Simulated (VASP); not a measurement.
# BaBr2 (R3m) in VASP: a series of runs

Runs on BaBr2. Level: PBE. Tasks: single point.

All numbers are computed with VASP 6.6.1; they aren't measurements. Logs are shortened: lines on timing, memory, paths and dates and some standing lists are left out, and cuts for length are marked.

### 1 The cell of the first run

It takes space group R3m (No. 160, trigonal). The conventional cell has a = 4.633 Å, b = 4.633 Å, c = 19.542 Å, α = 90.00°, β = 90.00°, γ = 120.00°. Ba (site symmetry 3m) has 6 Br at 3.23 to 3.24 Å within 4.3 Å. Br (site symmetry 3m) has 3 Ba at 3.23 Å and 4 Br at 3.65 to 3.92 Å within 4.3 Å. Within 4.3 Å of Br (site symmetry 3m) lie 3 Ba at 3.24 Å and 4 Br at 3.65 to 3.92 Å.

### 2 Single point, PBE

Input file INCAR:

```
SYSTEM = BaBr2
PREC = Accurate
ENCUT = 500
EDIFF = 1E-6
ISMEAR = 0
SIGMA = 0.01
LREAL = .False.
LASPH = .True.
NELM = 120
ALGO = Normal
ISIF = 2
LWAVE = .False.
LCHARG = .True.
GGA = PE
LELF = .True.
LVHAR = .True.
NBANDS = 19
GGA_COMPAT = .False.
```

Input file KPOINTS:

```
Automatic mesh
0
Gamma
  4 4 4
  0 0 0
```

Input file POSCAR:

```
BaBr2
1.0
    2.3164788935      1.3374197127      6.5140952880
   -2.3164788935      1.3374197127      6.5140952880
    0.0000000000     -2.6748394255      6.5140952880
Ba Br
1 2
Direct
    0.0003933200      0.0003933200      0.0003933200
    0.4264550014      0.4264550014      0.4264550014
    0.2398183454      0.2398183454      0.2398183454
```

Potentials or basis: VASP PAW PBE potentials, release 64 (Ba_sv, Br).

Launch:

```bash
> cat potpaw_PBE.64/Ba_sv/POTCAR potpaw_PBE.64/Br/POTCAR > POTCAR
> mpirun -np 1 vasp_std > vasp.out
```

OUTCAR:

```text
SYSTEM = BaBr2
   PREC = Accurate
   ENCUT = 500
   EDIFF = 1E-6
   ISMEAR = 0
   LREAL = .False.
   LASPH = .True.
   NELM = 120
   ISIF = 2
   GGA = PE

 ion  position               nearest neighbor table
   1  0.000  0.000  0.000-   2 3.23   2 3.23   2 3.23   3 3.24   3 3.24   3 3.24
   2  0.426  0.426  0.426-   1 3.23   1 3.23   1 3.23
   3  0.240  0.240  0.240-   1 3.24   1 3.24   1 3.24

  LATTYP: Found a trigonal (rhomboedric) cell.
 ALAT       =     7.0418891906
 COS(alpha) =     0.7835745561

  Lattice vectors:

 A1 = (   2.3164788935,   1.3374197127,   6.5140952880)
 A2 = (  -2.3164788935,   1.3374197127,   6.5140952880)
 A3 = (   0.0000000000,  -2.6748394255,   6.5140952880)

Analysis of symmetry for initial positions (statically):
=====================================================================
 Subroutine PRICEL returns:
 Original cell was already a primitive cell.

 Routine SETGRP: Setting up the symmetry group for a
 trigonal (rhombohedral) supercell.

 Subroutine GETGRP returns: Found  6 space group operations
 (whereof  6 operations were pure point group operations)
 out of a pool of 12 trial point group operations.

The static configuration has the point symmetry C_3v.

Analysis of symmetry for dynamics (positions and initial velocities):
=====================================================================
 Subroutine PRICEL returns:
 Original cell was already a primitive cell.

 Routine SETGRP: Setting up the symmetry group for a
 trigonal (rhombohedral) supercell.

 Subroutine GETGRP returns: Found  6 space group operations
 (whereof  6 operations were pure point group operations)
 out of a pool of 12 trial point group operations.

The dynamic configuration has the point symmetry C_3v.

 Subroutine INISYM returns: Found  6 space group operations
 (whereof  6 operations are pure point group operations),
 and found     1 'primitive' translations

----------------------------------------------------------------------------------------

                                     Primitive cell

  volume of cell :     121.0881

  direct lattice vectors                    reciprocal lattice vectors
     2.316478893  1.337419713  6.514095288     0.215844833  0.124618072  0.051171086
    -2.316478893  1.337419713  6.514095288    -0.215844833  0.124618072  0.051171086
     0.000000000 -2.674839426  6.514095288     0.000000000 -0.249236145  0.051171086

  length of vectors
     7.041889191  7.041889191  7.041889191     0.254434935  0.254434935  0.254434935

  position of ions in fractional coordinates (direct lattice)
     0.000393320  0.000393320  0.000393320
     0.426455001  0.426455001  0.426455001
     0.239818345  0.239818345  0.239818345

  ion indices of the primitive-cell ions
   primitive index   ion index
                 1           1
                 2           2
                 3           3

----------------------------------------------------------------------------------------

 KPOINTS: Automatic mesh

Automatic generation of k-mesh.
 Grid dimensions read from file:
 generate k-points for:    4    4    4

 Generating k-lattice:

  Cartesian coordinates                     Fractional coordinates (reciprocal lattice)
     0.053961208  0.031154518  0.012792772     0.250000000  0.000000000  0.000000000
    -0.053961208  0.031154518  0.012792772     0.000000000  0.250000000  0.000000000
     0.000000000 -0.062309036  0.012792772     0.000000000  0.000000000  0.250000000

  Length of vectors
     0.063608734  0.063608734  0.063608734

  Shift w.r.t. Gamma in fractional coordinates (k-lattice)
     0.000000000  0.000000000  0.000000000

 Subroutine IBZKPT returns following result:
 ===========================================

 Found     13 irreducible k-points:

 Following reciprocal coordinates:
            Coordinates               Weight
  0.000000  0.000000  0.000000      1.000000
  0.250000  0.000000 -0.000000      6.000000
  0.500000  0.000000 -0.000000      3.000000
  0.250000  0.250000 -0.000000      6.000000
  0.500000  0.250000  0.000000     12.000000
 -0.250000  0.250000  0.000000      6.000000
  0.500000  0.500000 -0.000000      3.000000
  0.250000  0.250000  0.250000      2.000000
  0.500000  0.250000  0.250000      6.000000
 -0.250000  0.250000  0.250000      6.000000
  0.500000  0.500000  0.250000      6.000000
 -0.250000  0.500000  0.250000      6.000000
  0.500000  0.500000  0.500000      1.000000
   k-points           NKPTS =     13   k-points in BZ     NKDIM =     13   number of bands    NBANDS=     19
   number of dos      NEDOS =    301   number of ions     NIONS =      3
   total plane-waves  NPLWV = 157464
   dimension x,y,z NGX =    54 NGY =   54 NGZ =   54
   dimension x,y,z NGXF=   108 NGYF=  108 NGZF=  108
   ions per type =               1   2
   NGX,Y,Z   is equivalent  to a cutoff of  12.75, 12.75, 12.75 a.u.
   NGXF,Y,Z  is equivalent  to a cutoff of  25.50, 25.50, 25.50 a.u.
 SYSTEM =  BaBr2
   PREC   = accura    normal or accurate (medium, high low for compatibility)
   ISTART =      0    job   : 0-new  1-cont  2-samecut
   ICHARG =      2    charge: 1-file 2-atom 10-const
   ISPIN  =      1    spin polarized calculation?
   LNONCOLLINEAR =      F non collinear calculations
   LSORBIT =      F    spin-orbit coupling
   LASPH  =      T    aspherical Exc in radial PAW
   ENCUT  =  500.0 eV  36.75 Ry    6.06 a.u.  12.84 12.84 12.84*2*pi/ulx,y,z
   NELM   =    120;   NELMIN=  2; NELMDL= -5     # of ELM steps
   EDIFF  = 0.1E-05   stopping-criterion for ELM
   LREAL  =      F    real-space projection
   EDIFFG = 0.1E-04   stopping-criterion for IOM
   NSW    =      0    number of steps for IOM
   IBRION =     -1    ionic relax: 0-MD 1-quasi-New 2-CG
   NFREE  =      0    steps in history (QN), initial steepest desc. (CG)
   ISIF   =      2    stress and relaxation
   ISYM   =      2    0-nonsym 1-usesym 2-fastsym
   POTIM  = 0.5000    time-step for ionic-motion
   TEBEG  =    0.0;   TEEND  =   0.0 temperature during run
   PSTRESS=    0.0 pullay stress
   NELECT =      24.0000    total number of electrons
   NUPDOWN=      -1.0000    fix difference up-down
   EMIN   =  10.00;   EMAX   =-10.00  energy-range for DOS
   EFERMI =   0.00;   METHOD = LEGACY
   ISMEAR =     0;   SIGMA  =   0.01  broadening in eV -4-tet -1-fermi 0-gaus
   EFERMI_NEDOS =   21; number of points for ismear=-14 and -15
   IALGO  =     38    algorithm
   IMIX   =      4    mixing-type and parameters
     AMIX     =   0.40;   BMIX     =  1.00
     AMIX_MAG =   1.60;   BMIX_MAG =  1.00
  volume/ion in A,a.u.               =      40.36       272.38
  Fermi-wavevector in a.u.,A,eV,Ry     =   0.954505  1.803752 12.395987  0.911079
  Thomas-Fermi vector in A             =   2.083257
   LORBIT       =      0    0 simple, 1 ext, 2 COOP (PROOUT), +10 PAW based schemes
   GGA     = PE    functional components
   LHFCALC =     F    Hartree Fock is set to
   AEXX    =    0.0000 exact exchange contribution
   IVDW    =     0    specifies the selected vdW correction
   LEPSILON=     F    determine dielectric tensor
   LRPA    =     F    only Hartree local field effects (RPA)
 non-spin polarized calculation
 Gauss-broadening in eV      SIGMA  =   0.01
  energy-cutoff  :      500.00
  volume of cell :      121.09
 maximum number of plane-waves:      3114
 NGX is ok and might be reduce to    54
   NGX = 25   NGY = 25   NGZ = 25

 number of electron      24.0000000 magnetization

 Free energy of the ion-electron system (eV)
  ---------------------------------------------------
  ext. energy  EPLUGINS =         0.00000000
  ---------------------------------------------------
  free energy    TOTEN  =       -11.30552531 eV

  energy without entropy =      -11.30552531  energy(sigma->0) =      -11.30552531

 E-fermi :  -0.2724     XC(G=0):  -7.5485

 val. band max:       -0.3434380726   @ k =   0.0000   0.0000   0.0000
 cond. band min:       3.2783052603   @ k =   0.0000   0.0000   0.0000
 fundamental gap:      3.6217433329
 Fermi energy:        -0.2724375486

 k-point     1 :       0.0000    0.0000    0.0000
  band No.  band energies     occupation
      1     -26.7883      2.00000
      2     -13.6469      2.00000
      3     -13.6073      2.00000
      4     -11.9212      2.00000
      5     -11.9212      2.00000
      6     -11.4663      2.00000
[... 11 lines left out ...]
     18       5.2715      0.00000
     19       6.6788      0.00000

 k-point     2 :       0.2500    0.0000   -0.0000
  band No.  band energies     occupation
      1     -26.7770      2.00000
      2     -13.7562      2.00000
      3     -13.5132      2.00000
      4     -11.9614      2.00000
      5     -11.8133      2.00000
      6     -11.6666      2.00000
[... 11 lines left out ...]
     18       5.8422      0.00000
     19       7.9824      0.00000

 k-point     3 :       0.5000    0.0000   -0.0000
  band No.  band energies     occupation
      1     -26.7656      2.00000
      2     -13.8839      2.00000
      3     -13.3590      2.00000
      4     -12.0008      2.00000
      5     -11.8965      2.00000
      6     -11.7109      2.00000
[... 11 lines left out ...]
     18       6.7094      0.00000
     19       7.8900      0.00000

 k-point     4 :       0.2500    0.2500   -0.0000
  band No.  band energies     occupation
      1     -26.7770      2.00000
      2     -13.7428      2.00000
      3     -13.5303      2.00000
      4     -11.9617      2.00000
      5     -11.8079      2.00000
      6     -11.6690      2.00000
[... 165 lines left out ...]
     18       6.0891      0.00000
     19       7.5209      0.00000

 k-point    12 :      -0.2500    0.5000    0.2500
  band No.  band energies     occupation
      1     -26.7656      2.00000
      2     -13.8296      2.00000
      3     -13.4270      2.00000
      4     -12.0821      2.00000
      5     -11.8874      2.00000
      6     -11.6242      2.00000
[... 11 lines left out ...]
     18       7.1741      0.00000
     19       8.2123      0.00000

 k-point    13 :       0.5000    0.5000    0.5000
  band No.  band energies     occupation
      1     -26.7882      2.00000
      2     -13.8055      2.00000
      3     -13.4307      2.00000
      4     -11.9214      2.00000
      5     -11.9214      2.00000
      6     -11.4939      2.00000
[... 11 lines left out ...]
     18       5.3738      0.00000
     19       5.7607      0.00000

------------------------ aborting loop because EDIFF is reached ----------------------------------------

  FORCE on cell =-STRESS in cart. coord.  units (eV):
  Direction    XX          YY          ZZ          XY          YZ          ZX
  --------------------------------------------------------------------------------------
  -------------------------------------------------------------------------------------
  Total        0.9633874      0.9633874      0.9121894      0.0000000     -0.0000000      0.0000000
  in kB       12.7470633     12.7470633     12.0696356      0.0000000     -0.0000000      0.0000000
  external PRESSURE =      12.5212540 kB  Pullay stress =       0.0000000 kB

 VOLUME and BASIS-vectors are now :
 -----------------------------------------------------------------------------
  energy-cutoff  :      500.00
  volume of cell :      121.09
      direct lattice vectors                 reciprocal lattice vectors
     2.316478893  1.337419713  6.514095288     0.215844833  0.124618072  0.051171086
    -2.316478893  1.337419713  6.514095288    -0.215844833  0.124618072  0.051171086
     0.000000000 -2.674839426  6.514095288     0.000000000 -0.249236145  0.051171086

 POSITION                                       TOTAL-FORCE (eV/Angst)
 -----------------------------------------------------------------------------------
      0.00000     -0.00000      0.00769         0.000000      0.000000     -0.008814
      0.00000     -0.00000      8.33391         0.000000     -0.000000      0.030469
      0.00000     -0.00000      4.68660         0.000000      0.000000     -0.021655
 -----------------------------------------------------------------------------------
    total drift:                                0.000000     -0.000000      0.000151

  FREE ENERGIE OF THE ION-ELECTRON SYSTEM (eV)
  ---------------------------------------------------
  free  energy   TOTEN  =       -11.3055253088 eV

  energy  without entropy=      -11.3055253088  energy(sigma->0) =      -11.30552531
```

Run time: 43 s. Hardware: 1 thread of Intel Xeon 6975P-C (Granite Rapids), shared host; peak memory 0.38 GiB.

What came out:

```yaml
Free_energy: -11.3055 eV
Pressure: 1.3 GPa
Largest_force: 0.030 eV/Å
Band_gap_on_the_k_mesh: 3.62 eV
```

Forces in eV/Å, atoms in the order of the input:
```
Ba   0.000  0.000 -0.009
Br   0.000  0.000  0.030
Br   0.000  0.000 -0.022
```

Levels at points of the mesh, in eV from the valence-band top:
```csv
k point,band 10,band 11,band 12,band 13,band 14,band 15
"(0.00, 0.00, 0.00)",-1.17,-1.17,0.00,3.62,5.02,5.21
"(0.50, 0.00, 0.00)",-1.19,-0.86,-0.37,3.81,5.57,6.05
"(0.50, 0.50, 0.00)",-1.24,-1.19,-0.65,3.65,5.46,6.07
"(0.50, 0.50, 0.50)",-1.08,-0.96,-0.96,4.49,4.62,5.05
```

Caveat: spin-orbit coupling is left out, which moves the levels of the heavy elements.

### 3 Single point, PBE

Input file INCAR:

```
  PREC = Accurate
  ENCUT = 500
  EDIFF = 1E-6
  ISMEAR = 0
  SIGMA = 0.01
  LREAL = False
  LASPH = True
  NELM = 120
  ALGO = Normal
  ISIF = 2
  LWAVE = False
  LCHARG = True
  GGA = PE
  LELF = True
  LVHAR = True
  NBANDS = 19
  GGA_COMPAT = False
```

Input file KPOINTS:

```
regular mesh
0
Gamma
  4 4 4
```

POSCAR is that of step 2.

Potentials or basis: VASP PAW PBE potentials, release 64 (Ba_sv, Br).

Launch:

```bash
> cat potpaw_PBE.64/Ba_sv/POTCAR potpaw_PBE.64/Br/POTCAR > POTCAR
> mpirun -np 1 vasp_std > vasp.out
```

Wall time 44 s (1 thread of Intel Xeon 6975P-C (Granite Rapids), shared host); peak memory 0.38 GiB.

The run converged. Its results:

| Item | Value |
| --- | --- |
| Free energy | -11.3055 eV |
| Pressure | 1.3 GPa |
| Largest force | 0.030 eV/Å |
| Band gap on the k mesh | 3.62 eV |

Forces on the atoms (eV/Å):
```
Ba   0.000  0.000 -0.009
Br   0.000  0.000  0.030
Br   0.000  0.000 -0.022
```

Levels at points of the mesh, in eV from the valence-band top:
| k point | band 9 | band 10 | band 11 | band 12 | band 13 | band 14 | band 15 | band 16 |
| --- | --- | --- | --- | --- | --- | --- | --- | --- |
| (0.00, 0.00, 0.00) | -1.18 | -1.17 | -1.17 | 0.00 | 3.62 | 5.02 | 5.21 | 5.21 |
| (0.50, 0.00, 0.00) | -1.55 | -1.19 | -0.86 | -0.37 | 3.81 | 5.57 | 6.05 | 6.52 |
| (0.50, 0.50, 0.00) | -1.26 | -1.24 | -1.19 | -0.65 | 3.65 | 5.46 | 6.07 | 6.42 |
| (0.50, 0.50, 0.50) | -1.36 | -1.08 | -0.96 | -0.96 | 4.49 | 4.62 | 5.05 | 5.05 |

Caveat: spin-orbit coupling is left out, which moves the levels of the heavy elements.
